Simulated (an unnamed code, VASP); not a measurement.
## AgPt6 in VASP and in the unnamed code

```
Pt Ag
1.0
     2.77469    0.00000    0.00000
     1.38734    2.40295    0.00000
     0.00000    0.00000   30.59313
Pt Ag
6 1
Direct
  0.00000 0.00000 0.27084
  0.33333 0.33333 0.34755
  0.66667 0.66667 0.42335
  0.00000 0.00000 0.49901
  0.33333 0.33333 0.57502
  0.66667 0.66667 0.65234
  0.33333 0.33333 0.73189
```

Alike in both runs: functional PBE; k mesh 18 × 18 × 1; occupations gaussian, width 0.1 eV; no spin polarisation.

The unnamed code relaxed the structure, and its values are those at the end. VASP's run is a single point on that final structure, the one shown.

|  | VASP | unnamed code |
| --- | --- | --- |
| version | VASP 6.6.1 | unnamed code |
| potentials or method | VASP PAW PBE potentials, release 64 (Pt, Ag) | scalar-relativistic, plane waves, PAW |
| plane-wave cutoff (eV) | 520 | 420 |
| valence electrons in the cell | 71 | 127 |

The unnamed code gave:

| Property | Result |
| --- | --- |
| gap on the k mesh at the Fermi level (eV) | none |
| rms of the force components (eV/Å) | 0.001 |

**Question.** Which values does VASP return?

**Answer.** gap on the k mesh at the Fermi level (eV): none; rms of the force components (eV/Å): 0.005.

A gap of «none» marks a metal or a gap that the smearing closes. With one functional, cell and mesh, what is left measures potentials, basis and numerics. The two sets of potentials don't hold the same shells in valence. The unnamed code warned: «xc_potential_rough_in_thin_density».

The runs have no spin-orbit coupling, so splittings on Pt are missing.

Time and hardware:

- unnamed code: 49 s of wall time on 4 threads of an Intel Xeon 6975P-C (Granite Rapids), started by `dft run input.yaml --threads 4 --pin off --max-ram 8192MiB --backend cpu --events-out ev --progress --plain --runs-dir out`.

Each run was timed once on a host shared with other jobs, which can slow it. The unnamed code's time covers its whole relaxation, of 5 steps. The unnamed code was a development build. These times show the scale of the cost.
